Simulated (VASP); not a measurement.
VASP ran on this input.

### KPOINTS
```
kpoints
0
gamma
10 10 10
0 0 0
```

### INCAR
```
# general
SYSTEM   =  TiB2
PREC     =  Accurate
ENCUT    =  600
LREAL    =  .FALSE.
LASPH    =  .TRUE.

# electronic loop
EDIFF    =  1E-7
NELM     =  100
ALGO     =  Normal
LMAXMIX  =  4

# smearing
ISMEAR   =  1
SIGMA    =  0.1

# functional
GGA      =  PE

# ions
ISIF     =  2

# output
LWAVE    =  .FALSE.
LCHARG   =  .FALSE.
```

### POSCAR
```
TiB2
1
    1.5155072911    -2.6249356539     0.0000000000
    1.5155072911     2.6249356539     0.0000000000
    0.0000000000     0.0000000000     3.2281552472
Ti B
1 2
Direct
  0.0000000000   0.0000000000   0.0000000000
  0.3333330000   0.6666670000   0.5000000000
  0.6571429570   0.3428570430   0.5000000000
```

POTCAR, in this order: Ti_sv B (PBE.64 set). Program: vasp_std.

Problem. Write an equivalent input for Quantum ESPRESSO's pw.x.

Solution. One equivalent input (not run):
```
&CONTROL
  calculation = 'scf'
  pseudo_dir = './pseudo'
  outdir = './out'
  tprnfor = .true.
  tstress = .true.
/
&SYSTEM
  ibrav = 0
  nat = 3
  ntyp = 2
  ecutwfc = 84
  occupations = 'smearing'
  smearing = 'methfessel-paxton'
  degauss = 0.00735
  input_dft = 'pbe'
/
&ELECTRONS
  conv_thr = 7.3e-09
  electron_maxstep = 100
/
ATOMIC_SPECIES
  Ti 47.867 Ti.upf
  B 10.810 B.upf
CELL_PARAMETERS angstrom
     1.5155073   -2.6249357    0.0000000
     1.5155073    2.6249357    0.0000000
     0.0000000    0.0000000    3.2281552
ATOMIC_POSITIONS crystal
  Ti   0.0000000  0.0000000  0.0000000
  B    0.3333330  0.6666670  0.5000000
  B    0.6571430  0.3428570  0.5000000
K_POINTS automatic
  10 10 10 0 0 0
```
What does not carry over: the potentials are each code's own (VASP's PAW set, PseudoDojo norm-conserving files in pw.x), so ENCUT and ecutwfc are chosen apart and not converted; conv_thr bounds pw.x's estimated SCF error, while EDIFF bounds the energy change between steps.

The compound is TiB2 in the AlB2 type structure. This cell was strained or had an atom moved on purpose.
